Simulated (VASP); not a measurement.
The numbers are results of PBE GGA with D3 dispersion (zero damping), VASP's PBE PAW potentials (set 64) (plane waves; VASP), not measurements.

A VASP calculation is set up with these files.

INCAR:
```
ALGO = Normal
EDIFF = 1E-7
ENCUT = 520
GGA = PE
ICHARG = 11
ISMEAR = 0
IVDW = 11
LASPH = T
LCHARG = F
LORBIT = 11
LREAL = F
LWAVE = F
NELM = 100
PREC = Accurate
SIGMA = 0.05
SYSTEM = Li2S
```

**POSCAR**
```
Li2S
1
    0.0000000000     2.7977936455     2.7977936455
    2.7977936455     0.0000000000     2.7977936455
    2.7977936455     2.7977936455     0.0000000000
Li S
2 1
Direct
  0.2500000000   0.2500000000   0.2500000000
  0.7500000000   0.7500000000   0.7500000000
  0.0000000000   0.0000000000   0.0000000000
```

File KPOINTS:
```
k-points along high-symmetry lines
15
Line-mode
Reciprocal
  0.000000   0.000000   0.000000 ! GAMMA
  0.500000   0.000000   0.500000 ! X

  0.500000   0.000000   0.500000 ! X
  0.625000   0.250000   0.625000 ! U

  0.375000   0.375000   0.750000 ! K
  0.000000   0.000000   0.000000 ! GAMMA

  0.000000   0.000000   0.000000 ! GAMMA
  0.500000   0.500000   0.500000 ! L

  0.500000   0.500000   0.500000 ! L
  0.500000   0.250000   0.750000 ! W

  0.500000   0.250000   0.750000 ! W
  0.500000   0.000000   0.500000 ! X
```

POTCAR, in this order: Li_sv S (PBE.64 set). Program: vasp_std. Read from the step before: CHGCAR.

What VASP printed:

OUTCAR:
```
 ion  position               nearest neighbor table
   1  0.250  0.250  0.250-   3 2.42   3 2.42   3 2.42   3 2.42
   2  0.750  0.750  0.750-   3 2.42   3 2.42   3 2.42   3 2.42
   3  0.000  0.000  0.000-   2 2.42   2 2.42   2 2.42   1 2.42   2 2.42   1 2.42   1 2.42   1 2.42
  LATTYP: Found a face centered cubic cell.
 ALAT       =     5.5955872910
 Subroutine PRICEL returns:
 Original cell was already a primitive cell.
 Subroutine GETGRP returns: Found 48 space group operations
The static configuration has the point symmetry O_h .
The dynamic configuration has the point symmetry O_h .
 Subroutine INISYM returns: Found 48 space group operations
   k-points           NKPTS =     90   k-points in BZ     NKDIM =     90   number of bands    NBANDS=     10
   number of dos      NEDOS =    301   number of ions     NIONS =      3
   total plane-waves  NPLWV =  27000
   dimension x,y,z NGX =    30 NGY =   30 NGZ =   30
   dimension x,y,z NGXF=    60 NGYF=   60 NGZF=   60
   ions per type =               2   1
   PREC   = accura    normal or accurate (medium, high low for compatibility)
   ISTART =      0    job   : 0-new  1-cont  2-samecut
   ICHARG =     11    charge: 1-file 2-atom 10-const
   ISPIN  =      1    spin polarized calculation?
   LNONCOLLINEAR =      F non collinear calculations
   LSORBIT =      F    spin-orbit coupling
   INIWAV =      1    electr: 0-lowe 1-rand  2-diag
   ENCUT  =  520.0 eV  38.22 Ry    6.18 a.u.   7.36  7.36  7.36*2*pi/ulx,y,z
   NELM   =    100;   NELMIN=  2; NELMDL= -5     # of ELM steps
   EDIFF  = 0.1E-06   stopping-criterion for ELM
   LREAL  =      F    real-space projection
   NLSPLINE    = F    spline interpolate recip. space projectors
   LMAXMIX     =    2 max onsite mixed and CHGCAR
   VOSKOWN=      0    Vosko Wilk Nusair interpolation
   EDIFFG = 0.1E-05   stopping-criterion for IOM
   NSW    =      0    number of steps for IOM
   NBLOCK =      1;   KBLOCK =      1    inner block; outer block
   IBRION =     -1    ionic relax: 0-MD 1-quasi-New 2-CG
   NFREE  =      0    steps in history (QN), initial steepest desc. (CG)
   ISIF   =      2    stress and relaxation
   ISYM   =      2    0-nonsym 1-usesym 2-fastsym
   TEIN   =    0.0    initial temperature
   TEBEG  =    0.0;   TEEND  =   0.0 temperature during run
   SMASS  =  -3.00    Nose mass-parameter (am)
   PSTRESS=    0.0 pullay stress
   NELECT =      12.0000    total number of electrons
   EFERMI =   0.00;   METHOD = LEGACY
   ISMEAR =     0;   SIGMA  =   0.05  broadening in eV -4-tet -1-fermi 0-gaus
   IALGO  =     38    algorithm
   LDIAG  =      T    sub-space diagonalisation (order eigenvalues)
   IMIX   =      4    mixing-type and parameters
     AMIX     =   0.40;   BMIX     =  1.00
     AMIX_MAG =   1.60;   BMIX_MAG =  1.00
     AMIN     =   0.10
   GGA     = PE    functional components
   VOSKOWN =     0    Vosko Wilk Nusair interpolation
   LHFCALC =     F    Hartree Fock is set to
   LHFONE  =     F    Hartree Fock one center treatment
   AEXX    =    0.0000 exact exchange contribution
   IVDW    =    11    specifies the selected vdW correction
   LEPSILON=     F    determine dielectric tensor
   LRPA    =     F    only Hartree local field effects (RPA)
  energy-cutoff  :      520.00
  volume of cell :       43.80
      direct lattice vectors                 reciprocal lattice vectors
     0.000000000  2.797793646  2.797793646    -0.178712251  0.178712251  0.178712251
     2.797793646  0.000000000  2.797793646     0.178712251 -0.178712251  0.178712251
     2.797793646  2.797793646  0.000000000     0.178712251  0.178712251 -0.178712251
 k-point     1 :   0.0000 0.0000 0.0000  plane waves:    1243
 k-point     2 :   0.0357 0.0000 0.0357  plane waves:    1219
 k-point     3 :   0.0714 0.0000 0.0714  plane waves:    1203
 k-point     4 :   0.1071 0.0000 0.1071  plane waves:    1195
 k-point     5 :   0.1429 0.0000 0.1429  plane waves:    1187
 k-point     6 :   0.1786 0.0000 0.1786  plane waves:    1179
 k-point     7 :   0.2143 0.0000 0.2143  plane waves:    1190
 k-point     8 :   0.2500 0.0000 0.2500  plane waves:    1174
 k-point     9 :   0.2857 0.0000 0.2857  plane waves:    1182
...
```

OSZICAR:
```
       N       E                     dE             d eps       ncg     rms          rms(c)
DAV:   1     0.395921215776E+02    0.39592E+02   -0.58187E+03  1800   0.119E+03
DAV:   2    -0.534688759416E+01   -0.44939E+02   -0.42378E+02  2222   0.195E+02
DAV:   3    -0.110627090691E+02   -0.57158E+01   -0.56993E+01  3224   0.562E+01
DAV:   4    -0.113351203937E+02   -0.27241E+00   -0.27226E+00  2546   0.128E+01
DAV:   5    -0.113412784186E+02   -0.61580E-02   -0.61574E-02  2772   0.178E+00
DAV:   6    -0.113413874109E+02   -0.10899E-03   -0.10899E-03  2642   0.209E-01
DAV:   7    -0.113413904498E+02   -0.30389E-05   -0.30389E-05  2964   0.264E-02
DAV:   8    -0.113413905239E+02   -0.74089E-07   -0.74090E-07  2606   0.312E-03
   1 F= -.11923607E+02 E0= -.11923607E+02  d E =-.390159E-19
```

### OUTCAR
```
 val. band max:        1.8089317881   @ k =   0.0000   0.0000   0.0000

 cond. band min:       5.1573786827   @ k =   0.5000   0.0000   0.5000



 k-point     1 :       0.0000    0.0000    0.0000
  band No.  band energies     occupation
      1     -42.2748      2.00000
      2     -42.2220      2.00000
      3      -9.3626      2.00000
      4       1.8089      2.00000
      5       1.8089      2.00000
      6       1.8089      2.00000
      7       6.3686      0.00000
      8       8.0597      0.00000
      9       8.0597      0.00000
     10       8.0597      0.00000

 k-point     2 :       0.0357    0.0000    0.0357
  band No.  band energies     occupation
      1     -42.2744      2.00000
      2     -42.2222      2.00000
      3      -9.3557      2.00000
      4       1.7596      2.00000
      5       1.7821      2.00000
      6       1.7821      2.00000
      7       6.4281      0.00000
      8       8.0714      0.00000
      9       8.1065      0.00000
     10       8.1065      0.00000

 k-point     3 :       0.0714    0.0000    0.0714
  band No.  band energies     occupation
      1     -42.2737      2.00000
      2     -42.2227      2.00000
      3      -9.3352      2.00000
      4       1.6215      2.00000
      5       1.7050      2.00000
      6       1.7050      2.00000
      7       6.5879      0.00000
      8       8.1058      0.00000
      9       8.2436      0.00000
     10       8.2436      0.00000

 k-point     4 :       0.1071    0.0000    0.1071
  band No.  band energies     occupation
      1     -42.2726      2.00000
      2     -42.2236      2.00000
      3      -9.3019      2.00000
      4       1.4188      2.00000
      5       1.5862      2.00000
      6       1.5862      2.00000
      7       6.8002      0.00000
      8       8.1616      0.00000
      9       8.4620      0.00000
     10       8.4620      0.00000

 k-point     5 :       0.1429    0.0000    0.1429
  band No.  band energies     occupation
...
```

The density is held fixed in this step, so its total energy and stress have no physical meaning.

The compound is Li2S in the antifluorite structure. It was relaxed first, which changed the volume by -6 %.
